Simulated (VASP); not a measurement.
Computed with revTPSS meta-GGA, VASP's PBE PAW potentials (set 64) (plane waves; VASP).

VASP input:

POSCAR:
```
Zn atom
1
   12.0000000000     0.0000000000     0.0000000000
    0.0000000000    12.5000000000     0.0000000000
    0.0000000000     0.0000000000    13.0000000000
Zn
1
Direct
  0.0000000000   0.0000000000   0.0000000000
```

### INCAR
```
SYSTEM=Zn atom
PREC=Normal; ENCUT=520; LREAL=.FALSE.
LASPH=.TRUE.; ISYM=0
EDIFF=1E-6; NELM=200; ALGO=All
LMAXMIX=4; LMIXTAU=.TRUE.
ISMEAR=0; SIGMA=0.01
METAGGA=RTPSS
ISPIN=2; MAGMOM=0; NUPDOWN=0
LWAVE=.FALSE.; LCHARG=.FALSE.; LORBIT=10
```

**KPOINTS**
```
kpoints
0
G
1 1 1
0 0 0
```

POTCAR, in this order: Zn (PBE.64 set). Program: vasp_gam. Read from the step before: WAVECAR.

Output of the run:

**OSZICAR**
```
       N       E                     dE             d eps       ncg     rms           ort
SDA:   1     0.565558218142E+01    0.56556E+01    0.00000E+00    10   0.605E+00   0.000E+00
CGA:   2     0.546683785747E+01   -0.18874E+00   -0.18877E+00    10   0.479E+00   0.585E-04
CGA:   3     0.539270006057E+01   -0.74138E-01   -0.74379E-01    10   0.115E-01  -0.271E-03
CGA:   4     0.538952945367E+01   -0.31706E-02   -0.31718E-02    10   0.630E-03  -0.120E-04
CGA:   5     0.538932920890E+01   -0.20024E-03   -0.20137E-03    10   0.707E-04  -0.104E-04
CGA:   6     0.538930798781E+01   -0.21221E-04   -0.21067E-04    10   0.109E-04   0.196E-05
SDA:   7     0.538930541457E+01   -0.25732E-05   -0.47685E-05    10   0.239E-04  -0.113E-04
CGA:   8     0.538930359020E+01   -0.18244E-05   -0.25234E-05    10   0.147E-05   0.483E-05
SDA:   9     0.538930356642E+01   -0.23783E-07   -0.14998E-06    10   0.532E-06   0.835E-06
   1 F= 0.53893036E+01 E0= 0.53893036E+01  d E =-.189685E-19  mag=     0.0000
```

File OUTCAR:
```
------------------------ aborting loop because EDIFF is reached ----------------------------------------
  FORCE on cell =-STRESS in cart. coord.  units (eV):
  Direction    XX          YY          ZZ          XY          YZ          ZX
  --------------------------------------------------------------------------------------
  Total       -0.1922758     -0.1856967     -0.1867530     -0.0000000      0.0000165      0.0000030
  in kB       -0.1579794     -0.1525739     -0.1534417     -0.0000000      0.0000135      0.0000025
  external PRESSURE =      -0.1546650 kB  Pullay stress =       0.0000000 kB
  volume of cell :     1950.00
      direct lattice vectors                 reciprocal lattice vectors
    12.000000000  0.000000000  0.000000000     0.083333333  0.000000000  0.000000000
     0.000000000 12.500000000  0.000000000     0.000000000  0.080000000  0.000000000
     0.000000000  0.000000000 13.000000000     0.000000000  0.000000000  0.076923077
 POSITION                                       TOTAL-FORCE (eV/Angst)
 -----------------------------------------------------------------------------------
      0.00000      0.00000      0.00000         0.000000     -0.000000     -0.000000
 -----------------------------------------------------------------------------------
    total drift:                                0.000000     -0.000000     -0.000000
  FREE ENERGIE OF THE ION-ELECTRON SYSTEM (eV)
  ---------------------------------------------------
  free  energy   TOTEN  =         5.3893035664 eV

  energy  without entropy=        5.3893035664  energy(sigma->0) =        5.38930357

 total charge

# of ion       s       p       d       tot
------------------------------------------
    1        0.883   0.000   9.780  10.663

 magnetization (x)

# of ion       s       p       d       tot
------------------------------------------
    1       -0.000  -0.000   0.000  -0.000
```
(Selected blocks of OUTCAR.)

The atom is in its closed-shell ground state, 3d¹⁰4s², with no moment.

The cell is a free atom in a box.
